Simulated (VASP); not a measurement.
Computed with optB88-vdW, VASP's PBE PAW potentials (set 64) (plane waves; VASP).

The input files of a VASP run:

File POSCAR:
```
EuO
1.0
  0.0000000000   2.5700000000   2.5700000000
  2.5700000000   0.0000000000   2.5700000000
  2.5700000000   2.5700000000   0.0000000000
Eu O
1 1
Cartesian
  0.0000000000   0.0000000000   0.0000000000
  2.5700000000   2.5700000000   2.5700000000
```

File KPOINTS:
```
Automatic mesh
0
Gamma
8 8 8
0 0 0
```

**INCAR**
```
AGGAC = 0.0
ALGO = Normal
EDIFF = 1E-6
EDIFFG = -0.01
ENCUT = 520
GGA = BO
IBRION = 2
ISIF = 3
ISMEAR = 0
LASPH = .TRUE.
LCHARG = .FALSE.
LMAXMIX = 6
LREAL = .FALSE.
LUSE_VDW = .TRUE.
LWAVE = .FALSE.
NELM = 100
NSW = 60
PARAM1 = 0.1833333333
PARAM2 = 0.22
PREC = Accurate
SIGMA = 0.05
SYSTEM = EuO
```

POTCAR, in this order: Eu_2 O (PBE.64 set). Program: vasp_std.

Q: What will the output report for the number of irreducible k-points (NKPTS), largest plane-wave count, number of space-group operations, FFT grid (NGX, NGY, NGZ)?

A: 
The number of irreducible k-points (NKPTS) is 29 and the largest plane-wave count is 941. The number of space-group operations is 48 and the FFT grid (NGX, NGY, NGZ) is 28 × 28 × 28.

The compound is EuO in the rock salt structure. This run relaxes it. Symmetry was kept, so distortions that lower it aren't found. The 4f electrons are frozen in the core of the lanthanide potential, so 4f levels, which can set the real gap, and their magnetism are missing.
